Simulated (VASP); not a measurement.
# SmSb2 (P1) in VASP: single point with PBE

Aim: the single point of SmSb2 with PBE.

Everything below comes from runs of VASP 6.6.1. Logs are shortened: lines on timing, memory, paths and dates and some standing lists are left out, and cuts for length are marked.

### 1 The cell of the first run

The typed cell holds 3 atoms: a = 4.172 Å, b = 4.180 Å, c = 5.203 Å, α = 91.70°, β = 91.89°, γ = 60.43°.

### 2 Single point, PBE, collinear spin, ferromagnetic start

POSCAR

```
SmSb2
1.0
    2.0972810000      3.6055520000     -0.0689170000
   -2.1054440000      3.6102640000     -0.0622980000
   -0.0082040000     -0.0938960000      5.2023450000
Sm Sb
1 2
Direct
    0.0211320000      0.9716520000      0.9911080000
    0.3601960000      0.3428170000      0.4973010000
    0.6654540000      0.6902450000      0.4967710000
```

INCAR.step1

```
SYSTEM = SmSb2
ALGO = Normal ; EDIFF = 1E-6
ENCUT = 520 ; GGA = PE
ISIF = 2 ; ISMEAR = -1
ISPIN = 2 ; LASPH = .True.
LCHARG = .True. ; LMAXMIX = 6
LREAL = .False. ; LWAVE = .False.
MAGMOM = 6.42 -0.02 -0.02 ; NBANDS = 24
NELM = 150 ; PREC = Accurate
SIGMA = 0.1
```

KPOINTS.step1

```
Automatic mesh
0
Gamma
  5 5 4
  0 0.5 0.5
```

INCAR.step2

```
SYSTEM = SmSb2
ALGO = Normal ; EDIFF = 1E-6
ENCUT = 520 ; GGA = PE
ICHARG = 11 ; ISIF = 2
ISMEAR = -5 ; ISPIN = 2
LASPH = .True. ; LCHARG = .False.
LMAXMIX = 6 ; LORBIT = 10
LREAL = .False. ; LWAVE = .False.
MAGMOM = 6.42 -0.02 -0.02 ; NBANDS = 24
NEDOS = 2001 ; NELM = 150
PREC = Accurate ; SIGMA = 0.1
```

KPOINTS.step2

```
k-points
0
Gamma
  8 8 6
  0 0 0
```

Potentials or basis: VASP PAW PBE potentials, release 64 (Sm, Sb).

On the command line:

```bash
> cat potpaw_PBE.64/Sm/POTCAR potpaw_PBE.64/Sb/POTCAR > POTCAR
> cp INCAR.step1 INCAR
> cp KPOINTS.step1 KPOINTS
> mpirun -np 1 vasp_std > vasp.out
> cp INCAR.step2 INCAR
> cp KPOINTS.step2 KPOINTS
> mpirun -np 1 vasp_std > vasp.out
```

OUTCAR:

```text
SYSTEM = SmSb2
   EDIFF = 1E-6
   ENCUT = 520
   GGA = PE
   ICHARG = 11
   ISIF = 2
   ISMEAR = -5
   ISPIN = 2
   LASPH = .True.
   LORBIT = 10
   LREAL = .False.
   NELM = 150
   PREC = Accurate

 ion  position               nearest neighbor table
   1  0.021  0.972  0.991-   3 3.39   2 3.42   3 3.48   2 3.49   2 3.51   3 3.52   3 3.56   2 3.60
                             2 3.61
   2  0.360  0.343  0.497-   3 2.36   3 2.37   3 2.52   1 3.42   1 3.49   1 3.51   1 3.60   1 3.61

   3  0.665  0.690  0.497-   2 2.36   2 2.37   2 2.52   1 3.39   1 3.48   1 3.52   1 3.56

  LATTYP: Found a triclinic cell.
 ALAT       =     4.1717313397
 B/A-ratio  =     1.0074313304
 C/A-ratio  =     1.2472516395
 COS(alpha) =     0.0031311561
 COS(beta)  =     0.0329066427
 COS(gamma) =     0.5017924200

  Lattice vectors:

 A1 = (   2.0972810000,   3.6055520000,  -0.0689170000)
 A2 = (   4.2027250000,  -0.0047120000,  -0.0066190000)
 A3 = (   0.0082040000,   0.0938960000,  -5.2023450000)

Analysis of symmetry for initial positions (statically):
=====================================================================
 Subroutine PRICEL returns:
 Original cell was already a primitive cell.

 Routine SETGRP: Setting up the symmetry group for a
 triclinic supercell.

 Subroutine GETGRP returns: Found  1 space group operations
 (whereof  1 operations were pure point group operations)
 out of a pool of  2 trial point group operations.

The static configuration has the point symmetry C_1 .

Analysis of symmetry for dynamics (positions and initial velocities):
=====================================================================
 Subroutine PRICEL returns:
 Original cell was already a primitive cell.

 Routine SETGRP: Setting up the symmetry group for a
 triclinic supercell.

 Subroutine GETGRP returns: Found  1 space group operations
 (whereof  1 operations were pure point group operations)
 out of a pool of  2 trial point group operations.

The dynamic configuration has the point symmetry C_1 .

Analysis of structural, dynamic, and magnetic symmetry:
=====================================================================
 Subroutine PRICEL returns:
 Original cell was already a primitive cell.

 Routine SETGRP: Setting up the symmetry group for a
 triclinic supercell.

 Subroutine GETGRP returns: Found  1 space group operations
 (whereof  1 operations were pure point group operations)
 out of a pool of  2 trial point group operations.

The overall configuration has the point symmetry C_1 .

 Subroutine INISYM returns: Found  1 space group operations
 (whereof  1 operations are pure point group operations),
 and found     1 'primitive' translations

----------------------------------------------------------------------------------------

                                     Primitive cell

  volume of cell :      78.8572

  direct lattice vectors                    reciprocal lattice vectors
     2.097281000  3.605552000 -0.068917000     0.238101138  0.138906238  0.002882570
    -2.105444000  3.610264000 -0.062298000    -0.237782398  0.138354060  0.002122144
    -0.008204000 -0.093896000  5.202345000     0.000306756  0.003496920  0.192284607

  length of vectors
     4.171731340  4.179806410  5.203198753     0.275672640  0.275112374  0.192316647

  position of ions in fractional coordinates (direct lattice)
     0.021132000  0.971652000  0.991108000
     0.360196000  0.342817000  0.497301000
     0.665454000  0.690245000  0.496771000

  ion indices of the primitive-cell ions
   primitive index   ion index
                 1           1
                 2           2
                 3           3

----------------------------------------------------------------------------------------

 KPOINTS: k-points

Automatic generation of k-mesh.
 Grid dimensions read from file:
 generate k-points for:    8    8    6

 Generating k-lattice:

  Cartesian coordinates                     Fractional coordinates (reciprocal lattice)
     0.029762642  0.017363280  0.000360321     0.125000000 -0.000000000  0.000000000
    -0.029722800  0.017294257  0.000265268    -0.000000000  0.125000000  0.000000000
     0.000051126  0.000582820  0.032047434     0.000000000  0.000000000  0.166666667

  Length of vectors
     0.034459080  0.034389047  0.032052774

  Shift w.r.t. Gamma in fractional coordinates (k-lattice)
     0.000000000  0.000000000  0.000000000

 TETIRR: Found   1152 inequivalent tetrahedra from     2304

 Subroutine IBZKPT returns following result:
 ===========================================

 Found    196 irreducible k-points:

 Following reciprocal coordinates:
            Coordinates               Weight
  0.000000  0.000000  0.000000      1.000000
  0.125000  0.000000  0.000000      2.000000
  0.250000  0.000000  0.000000      2.000000
  0.375000  0.000000  0.000000      2.000000
  0.500000  0.000000  0.000000      1.000000
 -0.000000  0.125000  0.000000      2.000000
[... 16 lines left out ...]
  0.125000  0.375000  0.000000      2.000000
  0.250000  0.375000  0.000000      2.000000
 [... further k-points ...]
   k-points           NKPTS =    196   k-points in BZ     NKDIM =    196   number of bands    NBANDS=     24
   number of dos      NEDOS =   2001   number of ions     NIONS =      3
   total plane-waves  NPLWV =  40960
   dimension x,y,z NGX =    32 NGY =   32 NGZ =   40
   dimension x,y,z NGXF=    64 NGYF=   64 NGZF=   80
   ions per type =               1   2
   NGX,Y,Z   is equivalent  to a cutoff of  12.75, 12.73, 12.78 a.u.
   NGXF,Y,Z  is equivalent  to a cutoff of  25.50, 25.46, 25.56 a.u.
 SYSTEM =  SmSb2
   PREC   = accura    normal or accurate (medium, high low for compatibility)
   ISTART =      0    job   : 0-new  1-cont  2-samecut
   ICHARG =     11    charge: 1-file 2-atom 10-const
   ISPIN  =      2    spin polarized calculation?
   LNONCOLLINEAR =      F non collinear calculations
   LSORBIT =      F    spin-orbit coupling
   LASPH  =      T    aspherical Exc in radial PAW
   ENCUT  =  520.0 eV  38.22 Ry    6.18 a.u.   7.76  7.77  9.67*2*pi/ulx,y,z
   NELM   =    150;   NELMIN=  2; NELMDL=  0     # of ELM steps
   EDIFF  = 0.1E-05   stopping-criterion for ELM
   LREAL  =      F    real-space projection
   EDIFFG = 0.1E-04   stopping-criterion for IOM
   NSW    =      0    number of steps for IOM
   IBRION =     -1    ionic relax: 0-MD 1-quasi-New 2-CG
   NFREE  =      0    steps in history (QN), initial steepest desc. (CG)
   ISIF   =      2    stress and relaxation
   ISYM   =      2    0-nonsym 1-usesym 2-fastsym
   POTIM  = 0.5000    time-step for ionic-motion
   TEBEG  =    0.0;   TEEND  =   0.0 temperature during run
   PSTRESS=    0.0 pullay stress
   NELECT =      26.0000    total number of electrons
   NUPDOWN=      -1.0000    fix difference up-down
   EMIN   =  10.00;   EMAX   =-10.00  energy-range for DOS
   EFERMI =   0.00;   METHOD = LEGACY
   ISMEAR =    -5;   SIGMA  =   0.10  broadening in eV -4-tet -1-fermi 0-gaus
   EFERMI_NEDOS =   21; number of points for ismear=-14 and -15
   IALGO  =     38    algorithm
   IMIX   =      4    mixing-type and parameters
     AMIX     =   0.40;   BMIX     =  1.00
     AMIX_MAG =   1.60;   BMIX_MAG =  1.00
  volume/ion in A,a.u.               =      26.29       177.38
  Fermi-wavevector in a.u.,A,eV,Ry     =   1.130973  2.137229 17.403205  1.279099
  Thomas-Fermi vector in A             =   2.267671
   LORBIT       =     10    0 simple, 1 ext, 2 COOP (PROOUT), +10 PAW based schemes
   GGA     = PE    functional components
   LHFCALC =     F    Hartree Fock is set to
   AEXX    =    0.0000 exact exchange contribution
   IVDW    =     0    specifies the selected vdW correction
   LEPSILON=     F    determine dielectric tensor
   LRPA    =     F    only Hartree local field effects (RPA)
 spin polarized calculation
 Fermi weights with tetrahedron method with Bloechl corrections
  energy-cutoff  :      520.00
  volume of cell :       78.86
 maximum number of plane-waves:      2140

 number of electron      26.0000000 magnetization       5.9730579

 Free energy of the ion-electron system (eV)
  ---------------------------------------------------
  ext. energy  EPLUGINS =         0.00000000
  ---------------------------------------------------
  free energy    TOTEN  =       -14.12927322 eV

  energy without entropy =      -14.12927322  energy(sigma->0) =      -14.12927322

 E-fermi :   8.1372     XC(G=0): -10.3065

 val. band max:        8.3096613467   @ k =   0.5000   0.2500   0.0000
 cond. band min:       7.9114394246   @ k =   0.2500   0.1250   0.3333
 fundamental gap:     -0.3982219221
 Fermi energy:         8.1372362190

 spin component 1

 k-point     1 :       0.0000    0.0000    0.0000
  band No.  band energies     occupation
      1     -32.0865      1.00000
      2     -11.8721      1.00000
      3     -11.6829      1.00000
      4     -11.6633      1.00000
      5      -6.9401      1.00000
      6       2.8908      1.00000
[... 637 lines left out ...]
     23      11.7769      0.00000
     24      13.2717      0.00000

 [... further k-points ...]

 spin component 2

 k-point     1 :       0.0000    0.0000    0.0000
  band No.  band energies     occupation
      1     -29.4353      1.00000
      2      -9.9563      1.00000
      3      -9.7309      1.00000
      4      -9.7076      1.00000
      5      -6.9495      1.00000
      6       2.9879      1.00000
[... 637 lines left out ...]
     23      12.6561      0.00000
     24      13.6142      0.00000

 [... further k-points ...]

------------------------ aborting loop because EDIFF is reached ----------------------------------------

  FORCE on cell =-STRESS in cart. coord.  units (eV):
  Direction    XX          YY          ZZ          XY          YZ          ZX
  --------------------------------------------------------------------------------------
  -------------------------------------------------------------------------------------
  Total       27.7794724     32.4539677     -1.6986667     -3.2413159     -0.0922301      0.0115296
  in kB      564.4080735    659.3819020    -34.5125781    -65.8552776     -1.8738796      0.2342523
  external PRESSURE =     396.4257991 kB  Pullay stress =       0.0000000 kB

 VOLUME and BASIS-vectors are now :
 -----------------------------------------------------------------------------
  energy-cutoff  :      520.00
  volume of cell :       78.86
      direct lattice vectors                 reciprocal lattice vectors
     2.097281000  3.605552000 -0.068917000     0.238101138  0.138906238  0.002882570
    -2.105444000  3.610264000 -0.062298000    -0.237782398  0.138354060  0.002122144
    -0.008204000 -0.093896000  5.202345000     0.000306756  0.003496920  0.192284607

 POSITION                                       TOTAL-FORCE (eV/Angst)
 -----------------------------------------------------------------------------------
     -2.00957      3.49105      5.09410        -0.107769      0.144931      0.127665
      0.02957      2.48967      2.54095        -1.853015     -1.659687     -0.015286
     -0.06170      4.84465      2.49551         1.960784      1.514756     -0.112379
 -----------------------------------------------------------------------------------
    total drift:                               -0.011302      0.019975      0.013188

  FREE ENERGIE OF THE ION-ELECTRON SYSTEM (eV)
  ---------------------------------------------------
  free  energy   TOTEN  =       -14.1292732219 eV

  energy  without entropy=      -14.1292732219  energy(sigma->0) =      -14.12927322

 total charge

# of ion       s       p       d       f       tot
--------------------------------------------------
    1        2.026   5.643   0.345   5.825  13.839
    2        1.194   1.468   0.118   0.000   2.781
    3        1.194   1.469   0.118   0.000   2.782
--------------------------------------------------
tot          4.415   8.580   0.581   5.825  19.401

 magnetization (x)

# of ion       s       p       d       f       tot
--------------------------------------------------
    1       -0.013  -0.095   0.085   5.795   5.772
    2       -0.003  -0.018   0.003   0.000  -0.018
    3       -0.004  -0.018   0.003   0.000  -0.018
--------------------------------------------------
tot         -0.020  -0.131   0.092   5.795   5.736
```

It took 8.6 min on 1 thread of Intel Xeon 6975P-C (Granite Rapids), shared host; peak memory 0.7 GiB.

Results:

```
Net moment                                            : 5.97 μB per cell
Site moments                                          : Sm +5.77; Sb -0.02 μB
Valence electrons inside the program's atomic spheres : Sm 13.84; Sb 2.78
```

Caveat: the magnetic or orbital state may not be the lowest; spin-orbit coupling is left out, which moves the levels of the heavy elements; semilocal functionals describe open f shells poorly, which spoils levels, moments and volumes.
